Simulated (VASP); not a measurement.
Given:

```xyz
3
Lattice="4.6182 0.0000 0.0000 -2.3091 3.9995 0.0000 0.0000 0.0000 5.8851" Properties=species:S:1:pos:R:3 pbc="T T T"
Te    -0.5905     1.0228     1.9617
Te     1.7186     2.9767     0.0000
Te     1.1810     0.0000     3.9234
```

The numbers are results of PBE GGA, VASP's PBE PAW potentials (set 64) (plane waves; VASP), not measurements. Settings: PREC = Normal, 350 eV cut-off, 5×5×4 Γ-centred mesh, Gaussian smearing of 0.010 eV, potentials Te_GW.

### Question
Which forces act on the atoms, in eV/Å?

### Answer

```csv
atom,Fx,Fy,Fz
Te1,-0.100,0.173,0.000
Te2,-0.100,-0.173,0.000
Te3,0.199,0.000,0.000
```

### Question
Give the stress tensor in GPa (positive for a compressed cell).

### Answer

```
0.29  0.00  0.00
0.00  0.29  0.00
0.00  0.00  0.81
```
The pressure is its mean diagonal, 0.46 GPa.

The structure comes from a computed database's Te entry (P3_221); how it stands against other phases isn't given here. The cell was not relaxed at this level.
